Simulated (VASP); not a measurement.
Input for VASP

**POSCAR**
```
Sc
1
    3.1900025700    -5.5252465875     0.0000000000
    3.1900025700     5.5252465875     0.0000000000
    0.0000000000     0.0000000000    10.1578933800
Sc
2
Direct
  0.3333330000   0.6666670000   0.2500000000
  0.6666670000   0.3333330000   0.7500000000
```

INCAR:
```
SYSTEM = Sc
PREC = Accurate
ENCUT = 400
EDIFF = 1E-6
NELM = 100
ALGO = Normal
LREAL = .FALSE.
LASPH = .TRUE.
ISMEAR = 1
SIGMA = 0.1
GGA = PE
LMAXMIX = 4
LWAVE = .FALSE.
LCHARG = .FALSE.
ISIF = 2
```

### KPOINTS
```
Automatic mesh
0
Gamma
3 3 2
0 0 0
```

POTCAR, in this order: Sc_sv (PBE.64 set). Program: vasp_std.

The run wrote:

**standard output**
```
...
DAV:  82    -0.381002845424E+01   -0.76047E-05   -0.25525E-04   181   0.334E-02    0.152E-02
DAV:  83    -0.380999450728E+01    0.33947E-04   -0.30076E-04   304   0.463E-02    0.198E-02
DAV:  84    -0.381008109540E+01   -0.86588E-04   -0.19444E-04   188   0.399E-02    0.199E-02
DAV:  85    -0.381008330310E+01   -0.22077E-05   -0.22205E-04   216   0.204E-02    0.179E-02
DAV:  86    -0.380998899149E+01    0.94312E-04   -0.25455E-04   244   0.725E-02    0.310E-02
DAV:  87    -0.380976515041E+01    0.22384E-03   -0.53351E-04   264   0.756E-02    0.343E-02
DAV:  88    -0.381005973558E+01   -0.29459E-03   -0.27160E-04   181   0.712E-02    0.338E-02
DAV:  89    -0.381009760886E+01   -0.37873E-04   -0.34952E-04   216   0.246E-02    0.306E-02
DAV:  90    -0.381023559039E+01   -0.13798E-03   -0.49359E-04   201   0.732E-02    0.198E-02
DAV:  91    -0.381021136706E+01    0.24223E-04   -0.73112E-04   264   0.727E-02    0.260E-02
DAV:  92    -0.381025926760E+01   -0.47901E-04   -0.89954E-04   257   0.377E-02    0.293E-02
DAV:  93    -0.381039930303E+01   -0.14004E-03   -0.67742E-04   195   0.411E-02    0.268E-02
DAV:  94    -0.381047129844E+01   -0.71995E-04   -0.52560E-04   216   0.343E-02    0.183E-02
DAV:  95    -0.381049693220E+01   -0.25634E-04   -0.54172E-04   202   0.326E-02    0.209E-02
DAV:  96    -0.381058196653E+01   -0.85034E-04   -0.65331E-04   195   0.337E-02    0.217E-02
DAV:  97    -0.381064402848E+01   -0.62062E-04   -0.63341E-04   218   0.563E-02    0.145E-02
DAV:  98    -0.381074245219E+01   -0.98424E-04   -0.91793E-04   195   0.198E-02    0.188E-02
DAV:  99    -0.381077669413E+01   -0.34242E-04   -0.68444E-04   202   0.371E-02    0.234E-02
DAV: 100    -0.381084261298E+01   -0.65919E-04   -0.43822E-04   209   0.278E-02

 -----------------------------------------------------------------------------
|                                                                             |
|           W    W    AA    RRRRR   N    N  II  N    N   GGGG   !!!           |
|           W    W   A  A   R    R  NN   N  II  NN   N  G    G  !!!           |
|           W    W  A    A  R    R  N N  N  II  N N  N  G       !!!           |
|           W WW W  AAAAAA  RRRRR   N  N N  II  N  N N  G  GGG   !            |
|           WW  WW  A    A  R   R   N   NN  II  N   NN  G    G                |
|           W    W  A    A  R    R  N    N  II  N    N   GGGG   !!!           |
|                                                                             |
|     The electronic self-consistency was not achieved in the given           |
|     number of steps (NELM). The forces and other quantities evaluated       |
|     might not be reliable so examine the results carefully. If you find     |
|     spurious results, we suggest increasing NELM, if you were close to      |
|     convergence or switching to a different ALGO or adjusting the           |
|     density mixing parameters otherwise.                                    |
|                                                                             |
 -----------------------------------------------------------------------------

 -----------------------------------------------------------------------------
|                                                                             |
|           W    W    AA    RRRRR   N    N  II  N    N   GGGG   !!!           |
|           W    W   A  A   R    R  NN   N  II  NN   N  G    G  !!!           |
|           W    W  A    A  R    R  N N  N  II  N N  N  G       !!!           |
|           W WW W  AAAAAA  RRRRR   N  N N  II  N  N N  G  GGG   !            |
|           WW  WW  A    A  R   R   N   NN  II  N   NN  G    G                |
|           W    W  A    A  R    R  N    N  II  N    N   GGGG   !!!           |
|                                                                             |
|     Your highest band is occupied at some k-points! Unless you are          |
|     performing a calculation for an insulator or semiconductor, without     |
|     unoccupied bands, you have included TOO FEW BANDS!! Please increase     |
|     the parameter NBANDS in file INCAR to ensure that the highest band      |
|     is unoccupied at all k-points. It is always recommended to include      |
|     a few unoccupied bands to accelerate the convergence of                 |
|     molecular-dynamics runs (even for insulators or semiconductors),        |
|     since the presence of unoccupied bands improves wavefunction            |
|     prediction and helps to suppress 'band-crossings'.                      |
|                                                                             |
 -----------------------------------------------------------------------------

   1 F= -.38108426E+01 E0= -.37884011E+01  d E =-.673246E-01
```

File OUTCAR:
```
------------------------ aborting loop EDIFF was not reached (unconverged)  ----------------------------
  FORCE on cell =-STRESS in cart. coord.  units (eV):
  Direction    XX          YY          ZZ          XY          YZ          ZX
  --------------------------------------------------------------------------------------
  Total       -0.9958790     -0.9958790     -1.1866121      0.0000000      0.0000000     -0.0000000
  in kB       -4.4559552     -4.4559553     -5.3093705      0.0000000      0.0000000     -0.0000000
  external PRESSURE =      -4.7404270 kB  Pullay stress =       0.0000000 kB
  volume of cell :      358.08
      direct lattice vectors                 reciprocal lattice vectors
     3.190002570 -5.525246587  0.000000000     0.156739686 -0.090493699  0.000000000
     3.190002570  5.525246587  0.000000000     0.156739686  0.090493699  0.000000000
     0.000000000  0.000000000 10.157893380     0.000000000  0.000000000  0.098445609
 POSITION                                       TOTAL-FORCE (eV/Angst)
 -----------------------------------------------------------------------------------
      3.19000      1.84175      2.53947        -0.000000     -0.000000      0.000000
      3.19000     -1.84175      7.61842         0.000000      0.000000      0.000000
 -----------------------------------------------------------------------------------
    total drift:                               -0.000000      0.001268     -0.000005
  FREE ENERGIE OF THE ION-ELECTRON SYSTEM (eV)
  ---------------------------------------------------
  free  energy   TOTEN  =        -3.8108426130 eV

  energy  without entropy=       -3.7435180506  energy(sigma->0) =       -3.78840109
```
(Selected blocks of OUTCAR.)

**Question.** Read the log: what went wrong, and how is it fixed?

**Answer.** The cause: the lattice was typed in bohr, and VASP reads ångström. Convergence was not reached. Against the sound run, the energy per atom (σ→0) increases by 4.331 eV/atom; the pressure goes up by 3.09 GPa; the volume goes up by 570 %. To mend it, correct POSCAR, correct KPOINTS.
File POSCAR:
```
Sc
1
    1.6881000000    -2.9238750000     0.0000000000
    1.6881000000     2.9238750000     0.0000000000
    0.0000000000     0.0000000000     5.3754000000
Sc
2
Direct
  0.3333330000   0.6666670000   0.2500000000
  0.6666670000   0.3333330000   0.7500000000
```
**KPOINTS**
```
Automatic mesh
0
Gamma
9 9 5
0 0 0
```
The mended run (PBE GGA, plane waves, VASP's PBE PAW potentials (set 64)) converges, and its OSZICAR ends with
```
   1 F= -.12451141E+02 E0= -.12450463E+02  d E =-.203451E-02
```

The compound is Sc in the hcp structure. The cell was not relaxed at this level. The warning about an occupied highest band came only in the failed run, with its stretched cell; the mended run has the same number of bands and doesn't give it.
